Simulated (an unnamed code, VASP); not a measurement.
# W2SNO (W2NOS MXene bilayer, like faces together) in two plane-wave programs, part 2 of 3

One calculation is typed for both programs; each brings its own data sets. How far apart do they land? Of the first pair: The structure shown is the start of the unnamed-code relaxation below; VASP solves that cell, so the two are compared at the walk's first step.

VASP 6.6.1 and the unnamed code.

So far: The starting structure; the unnamed code: relaxation, PBE with D4.

## Step 3: VASP: single point, PBE with D4, start cell, pair 1

Level of this step: PBE with D4, zero-moment start; plane waves and PAW (S, W, N, O) (VASP).

The same cell, functional, mesh and smearing now go to VASP, with its own data sets.

Lines of VASP's logs that name or quote its potential files are left out.

Contents of INCAR:

```
SYSTEM = W2SNO
PREC = Accurate
ENCUT = 520
EDIFF = 1E-06
NELM = 200
ISMEAR = -1
SIGMA = 0.05
LREAL = .FALSE.
ALGO = Normal
GGA = PE
IVDW = 13
NBANDS = 44
ISPIN = 2
MAGMOM = 0 0 -0 -0 -0 -0 0 0 0 0
LASPH = .TRUE.
LMAXMIX = 4
LORBIT = 11
LWAVE = .FALSE.
LCHARG = .FALSE.
ISIF = 2
LDIPOL = .TRUE.
IDIPOL = 3
DIPOL = 0.5 0.5 0.5
LVHAR = .TRUE.
GGA_COMPAT = .FALSE.
NELMDL = -8
KPAR = 2
```

Contents of POSCAR:

```
W2SNO
1.0
    3.0539080000      0.0000000000      0.0000000000
   -1.5269540000      2.6447620000      0.0000000000
    0.0000000000      0.0000000000     58.2342230000
S W N O
2 4 2 2
Direct
    0.3333333964      0.6666667927      0.3829363363
    0.6666666036      0.3333332073      0.6170636637
    0.6666666036      0.3333332073      0.4135646147
    0.3333333964      0.6666667927      0.4549489052
    0.0000000000      0.0000000000      0.5864353853
    0.6666666036      0.3333332073      0.5450510948
    0.0000000000      0.0000000000      0.4342567600
    0.3333333964      0.6666667927      0.5657432400
    0.6666666036      0.3333332073      0.4751005435
    0.0000000000      0.0000000000      0.5248994393
```

Contents of KPOINTS:

```
Automatic mesh
0
Gamma
12 12 1
0 0 0
```

The projector-augmented-wave data sets are S, W, N and O (PBE family, release 64).

On the command line:

```bash
$ mpirun -np 2 vasp_std
```

Numbers of over 12 decimals in the logs are rounded to 6 here.

What it wrote:

```text
[banner, memory and clock lines left out]
running    2 mpi-ranks, on    1 nodes
 distrk:  each k-point on    1 cores,    2 groups
 distr:  one band on    1 cores,    1 groups

 POSCAR found type information on POSCAR S W N O
 POSCAR found :  4 types and      10 ions
 LDA part: xc-table for (Slater+PW92), standard interpolation
|                                                                             |
|           W    W    AA    RRRRR   N    N  II  N    N   GGGG   !!!           |
|           W    W   A  A   R    R  NN   N  II  NN   N  G    G  !!!           |
|           W    W  A    A  R    R  N N  N  II  N N  N  G       !!!           |
|           W WW W  AAAAAA  RRRRR   N  N N  II  N  N N  G  GGG   !            |
|           WW  WW  A    A  R   R   N   NN  II  N   NN  G    G                |
|           W    W  A    A  R    R  N    N  II  N    N   GGGG   !!!           |
|                                                                             |
|     One of the lattice vectors is very long (>50 A), but AMIN is rather     |
|     large. This can spoil convergence since charge sloshing might occur     |
|     along the long lattice vector. If problems with convergence are         |
|     observed, try to decrease AMIN to a smaller value (e.g. 0.01).          |
|     Note: This warning only applies if the self-consistency cycle is        |
|     used.                                                                   |
|                                                                             |

 POSCAR, INCAR and KPOINTS ok, starting setup
 FFT: planning ... GRIDC
 FFT: planning ... GRID_SOFT
 FFT: planning ... GRID
 WAVECAR not read
 entering main loop
       N       E                     dE             d eps       ncg     rms          rms(c)
DAV:   1     0.487010968103E+03    0.48701E+03   -0.21735E+04  3440   0.102E+03
DAV:   2    -0.251553217460E+02   -0.51217E+03   -0.48233E+03  4860   0.252E+02
DAV:   3    -0.100765543643E+03   -0.75610E+02   -0.73756E+02  4204   0.104E+02
DAV:   4    -0.103788915703E+03   -0.30234E+01   -0.29356E+01  4616   0.227E+01
DAV:   5    -0.103882070652E+03   -0.93155E-01   -0.91363E-01  4616   0.356E+00
DAV:   6    -0.103885303558E+03   -0.32329E-02   -0.32162E-02  4520   0.683E-01
DAV:   7    -0.103885430758E+03   -0.12720E-03   -0.12715E-03  4640   0.121E-01
DAV:   8    -0.103885435643E+03   -0.48853E-05   -0.48843E-05  4488   0.242E-02    0.631E+01
DAV:   9    -0.929201054893E+02    0.10965E+02   -0.65343E+01  4336   0.350E+01    0.239E+01
DAV:  10    -0.102990858188E+03   -0.10071E+02   -0.43480E+01  4956   0.341E+01    0.218E+01
DAV:  11    -0.980824003914E+02    0.49085E+01   -0.94031E+01  5312   0.419E+01    0.171E+01
DAV:  12    -0.976285168097E+02    0.45388E+00   -0.11366E+02  5708   0.281E+01    0.114E+01
DAV:  13    -0.112115357253E+03   -0.14487E+02   -0.11594E+02  5300   0.217E+01    0.205E+01
DAV:  14    -0.918897242112E+02    0.20226E+02   -0.11619E+02  4888   0.164E+01    0.498E+00
[...]
DAV:  34    -0.910791813197E+02   -0.95892E-05   -0.37702E-07  2616   0.239E-03    0.390E-03
DAV:  35    -0.910791826309E+02   -0.13112E-05   -0.91252E-08  1948   0.139E-03    0.245E-03
DAV:  36    -0.910791861211E+02   -0.34902E-05   -0.80872E-08  1964   0.135E-03    0.223E-03
DAV:  37    -0.910791925926E+02   -0.64715E-05   -0.11193E-07  2320   0.107E-03    0.121E-03
DAV:  38    -0.910791956286E+02   -0.30361E-05   -0.67765E-08  2200   0.728E-04    0.770E-04
DAV:  39    -0.910791972957E+02   -0.16670E-05   -0.35669E-08  1980   0.567E-04    0.666E-04
DAV:  40    -0.910791990470E+02   -0.17513E-05   -0.35966E-08  2268   0.521E-04    0.441E-04
DAV:  41    -0.910791998062E+02   -0.75918E-06   -0.30309E-08  2124   0.408E-04
   1 F= -.94747272E+02 E0= -.94714577E+02  d E =-.653891E-01  mag=     0.0001
```

From OUTCAR (step 3):

```text
ion  position               nearest neighbor table
   1  0.333  0.667  0.383-   3 2.51   3 2.51   3 2.51
   2  0.667  0.333  0.617-   5 2.51   5 2.51   5 2.51
   3  0.667  0.333  0.414-   7 2.14   7 2.14   7 2.14   1 2.51   1 2.51   1 2.51   4 2.99   4 2.99
                             4 2.99
   4  0.333  0.667  0.455-   9 2.12   9 2.12   9 2.12   7 2.14   7 2.14   7 2.14   3 2.99   3 2.99
                             3 2.99
   5  0.000  0.000  0.586-   8 2.14   8 2.14   8 2.14   2 2.51   2 2.51   2 2.51   6 2.99   6 2.99
                             6 2.99
   6  0.667  0.333  0.545-  10 2.12  10 2.12  10 2.12   8 2.14   8 2.14   8 2.14   5 2.99   5 2.99
                             5 2.99
   7  0.000  0.000  0.434-   4 2.14   4 2.14   3 2.14   3 2.14   4 2.14   3 2.14
   8  0.333  0.667  0.566-   6 2.14   5 2.14   5 2.14   6 2.14   6 2.14   5 2.14
   9  0.667  0.333  0.475-   4 2.12   4 2.12   4 2.12
  10  0.000  0.000  0.525-   6 2.12   6 2.12   6 2.12

  LATTYP: Found a hexagonal cell.
 ALAT       =     3.0539080000
 C/A-ratio  =    19.0687548544

 Subroutine GETGRP returns: Found  6 space group operations
 (whereof  6 operations were pure point group operations)

The static configuration has the point symmetry C_3v.

 Found     19 irreducible k-points:

   k-points           NKPTS =     19   k-points in BZ     NKDIM =     19   number of bands    NBANDS=     44

   dimension x,y,z NGX =    24 NGY =   24 NGZ =  448
   dimension x,y,z NGXF=    48 NGYF=   48 NGZF=  896

   ENCUT  =  520.0 eV  38.22 Ry    6.18 a.u.   5.68  5.68108.28*2*pi/ulx,y,z

   NELECT =      58.0000    total number of electrons

 k-points in reciprocal lattice and weights: Automatic mesh
   0.00000000  0.00000000  0.00000000       0.007
   0.08333333 -0.00000000  0.00000000       0.042
   0.16666667  0.00000000  0.00000000       0.042
   0.25000000 -0.00000000  0.00000000       0.042
   0.33333333 -0.00000000  0.00000000       0.042
   0.41666667  0.00000000  0.00000000       0.042
   0.50000000 -0.00000000  0.00000000       0.021
   0.08333333  0.08333333  0.00000000       0.042
   0.16666667  0.08333333  0.00000000       0.083
[...]
0.33333333  0.25000000  0.00000000       0.083
   0.33333333  0.33333333  0.00000000       0.014

 dipolmoment           0.000000      0.000000      0.000004 electrons x Angstroem

 average (electrostatic) potential at core
       1 -93.6979       2 -93.6978       3 -48.4863       4 -49.0092       5 -48.4863
       6 -49.0101       7 -72.7206       8 -72.7209       9 -78.1547      10 -78.1523

 E-fermi :  -1.4015

 spin component 1
 k-point     1 :       0.0000    0.0000    0.0000
  band No.  band energies     occupation
    ...
     26      -3.2566      1.00000
     27      -2.5781      1.00000
     28      -2.5781      1.00000
     29      -2.5752      1.00000
     30      -2.5752      1.00000
     31      -1.3387      0.22170
     32      -1.3387      0.22170
     33      -1.3368      0.21505
     34      -1.3368      0.21505
     35      -1.2681      0.06491
    ...

 k-point     2 :       0.0833   -0.0000    0.0000
  band No.  band energies     occupation
    ...
     28      -2.3641      1.00000
     29      -2.3590      1.00000
     30      -2.3419      1.00000
     31      -1.4390      0.67904
     32      -1.4303      0.64021
     33      -1.2331      0.03329
     34      -1.2317      0.03242
     35      -0.9497      0.00012
     36      -0.9451      0.00011
     37       0.1752      0.00000
    ...

 k-point     3 :       0.1667    0.0000    0.0000
  band No.  band energies     occupation
    ...
     28      -2.1829      1.00000
     29      -2.1770      1.00000
     30      -2.0794      1.00000
     31      -1.5296      0.92841
     32      -1.5203      0.91492
     33      -0.7510      0.00000
     34      -0.7490      0.00000
     35      -0.4786      0.00000
     36      -0.4544      0.00000
     37       0.1250      0.00000
    ...

 k-point     4 :       0.2500   -0.0000    0.0000
  band No.  band energies     occupation
    ...
     28      -1.9289      0.99997
     29      -1.8933      0.99995
     30      -1.8800      0.99993
     31      -1.5969      0.98031
     32      -1.5624      0.96151
     33      -0.2949      0.00000
     34      -0.2379      0.00000
     35      -0.1564      0.00000
     36      -0.1533      0.00000
     37       0.5925      0.00000
    ...

 k-point     5 :       0.3333   -0.0000    0.0000
  band No.  band energies     occupation
    ...
     24      -4.7643      1.00000
     25      -3.6320      1.00000
     26      -3.6303      1.00000
     27      -1.8259      0.99979
     28      -1.8166      0.99975
     29      -1.3380      0.21929
     30      -1.3358      0.21200
     31      -1.2573      0.05293
     32      -1.2298      0.03126
     33      -0.0270      0.00000
    ...

 k-point     6 :       0.4167    0.0000    0.0000
  band No.  band energies     occupation
    ...
     24      -4.8613      1.00000
     25      -3.6367      1.00000
     26      -3.6348      1.00000
     27      -1.9203      0.99997
     28      -1.9119      0.99996
     29      -0.6833      0.00000
     30      -0.6826      0.00000
     31      -0.6058      0.00000
     32      -0.5963      0.00000
     33       0.3040      0.00000
    ...

  DFT-D4 for vdW energy calculation

  Edisp (eV):   -3.66807

  Total      -3.02590    -3.02590    -6.93195     0.00000     0.00000     0.00000
  in kB     -10.30728   -10.30728   -23.61267     0.00000     0.00000     0.00000
  external pressure =      -14.74 kB  Pullay stress =        0.00 kB

  energy-cutoff  :      520.00
  volume of cell :      470.35
      direct lattice vectors                 reciprocal lattice vectors
     3.053908000  0.000000000  0.000000000     0.327449288  0.189052928  0.000000000
    -1.526954000  2.644762000  0.000000000     0.000000000  0.378105856  0.000000000
     0.000000000  0.000000000 58.234223000     0.000000000  0.000000000  0.017172033

 POSITION                                       TOTAL-FORCE (eV/Angst)
 -----------------------------------------------------------------------------------
      0.00000      1.76317     22.30000         0.000000     -0.000000      2.063982
      1.52695      0.88159     35.93422         0.000000      0.000000     -2.064276
      1.52695      0.88159     24.08361        -0.000000     -0.000000     -3.008048
      0.00000      1.76317     26.49360        -0.000000      0.000000      1.386515
      0.00000      0.00000     34.15061         0.000000     -0.000000      3.003481
      1.52695      0.88159     31.74063        -0.000000      0.000000     -1.384702
      0.00000      0.00000     25.28861        -0.000000     -0.000000      0.547310
      0.00000      1.76317     32.94562         0.000000     -0.000000     -0.547859
      1.52695      0.88159     27.66711        -0.000000      0.000000     -0.886997
      0.00000      0.00000     30.56711         0.000000     -0.000000      0.890594
 -----------------------------------------------------------------------------------
    total drift:                                0.000000      0.000175      0.000222

  FREE ENERGIE OF THE ION-ELECTRON SYSTEM (eV)
  ---------------------------------------------------
  free  energy   TOTEN  =       -94.7472720139 eV

  energy  without entropy=      -94.6818828880  energy(sigma->0) =      -94.71457745

 vacuum level on the upper side and lower side of the slab         3.340         3.340

 total charge
# of ion       s       p       d       tot
------------------------------------------
    1        1.373   2.294   0.000   3.667
    2        1.373   2.294   0.000   3.667
    3        0.533   0.682   4.273   5.488
    4        0.532   0.701   4.182   5.415
    5        0.533   0.682   4.273   5.488
    6        0.532   0.701   4.182   5.415
    7        1.231   2.552   0.000   3.783
    8        1.231   2.552   0.000   3.783
    9        1.577   3.379   0.000   4.955
   10        1.577   3.379   0.000   4.955
--------------------------------------------------
tot         10.490  19.216  16.910  46.617

 magnetization (x)
# of ion       s       p       d       tot
------------------------------------------
    1       -0.000  -0.000   0.000  -0.000
    2       -0.000  -0.000   0.000  -0.000
    3        0.000   0.000   0.000   0.000
    4        0.000   0.000   0.000   0.000
    5        0.000   0.000   0.000   0.000
    6        0.000   0.000   0.000   0.000
    7        0.000   0.000   0.000   0.000
    8        0.000   0.000   0.000   0.000
    9       -0.000  -0.000   0.000  -0.000
   10       -0.000   0.000   0.000   0.000
--------------------------------------------------
tot          0.000   0.000   0.000   0.000

[... 6 further parts left out ...]
```

This run allows spin, but its moments start at zero, where symmetry between the spins tends to hold them, although W can carry a moment. The data set W keeps the semicore shell frozen, which is cheaper and a little less accurate.

## Step 4: Comparison

Known differences besides the potentials themselves: the unnamed code cuts the interaction across the vacuum, VASP repeats the sheet with a dipole correction (LDIPOL); the data sets hold 90 valence electrons in the unnamed code (on its default PAW (the set named soft_2) files) and 58 in VASP; the cutoff is 420 eV in the unnamed code and 520 eV in VASP. Total energies have different zeros and are not compared.

Forces (eV/Å; atoms numbered as in POSCAR):

| atom | unnamed code x, y, z | VASP x, y, z |
| --- | --- | --- |
| S1 | 0.000, 0.000, 2.007 | 0.000, 0.000, 2.064 |
| S2 | 0.000, 0.000, -2.006 | 0.000, 0.000, -2.064 |
| W3 | 0.000, 0.000, -2.979 | 0.000, 0.000, -3.008 |
| W4 | 0.000, 0.000, 1.407 | 0.000, 0.000, 1.387 |
| W5 | 0.000, 0.000, 2.976 | 0.000, 0.000, 3.003 |
| W6 | 0.000, 0.000, -1.411 | 0.000, 0.000, -1.385 |
| N7 | 0.000, 0.000, 0.565 | 0.000, 0.000, 0.547 |
| N8 | 0.000, 0.000, -0.566 | 0.000, 0.000, -0.548 |
| O9 | 0.000, 0.000, -0.887 | 0.000, 0.000, -0.887 |
| O10 | 0.000, 0.000, 0.893 | 0.000, 0.000, 0.891 |

The forces differ by 18 meV/Å r.m.s., which is 1.8 % of the r.m.s. force of 1.043 eV/Å (both taken over all components). At the cell compared the moments add up to 0.62 μB in the unnamed code and 0.00 μB in VASP, so unlike magnetic states are compared. Where the cell holds vacuum, a pressure given here is an average over it and none of the material.

## Step 5: unnamed code: relaxation, PBE with D4

This run makes the geometry at which the two programs are then compared.

The structure compared here is the end of the unnamed-code relaxation.

This is the run of step 2 again, met here at its other cell.

(Continued in part 3 of 3.)

[Lines on the potential files, build, host, timing and source positions are cut from VASP's logs without a mark.]

[Logs are printed without paths, hosts, clocks, repeated set-up lines and the standing remarks that a program may print on its own settings, such as how far it seeks lower states.]

[Hosts, paths, dates, database ids (printed as entryN), source tags and the programs' standing remarks are cut or masked in the printed files.]

[VASP runs that did not converge can be left out without a line of their own.]
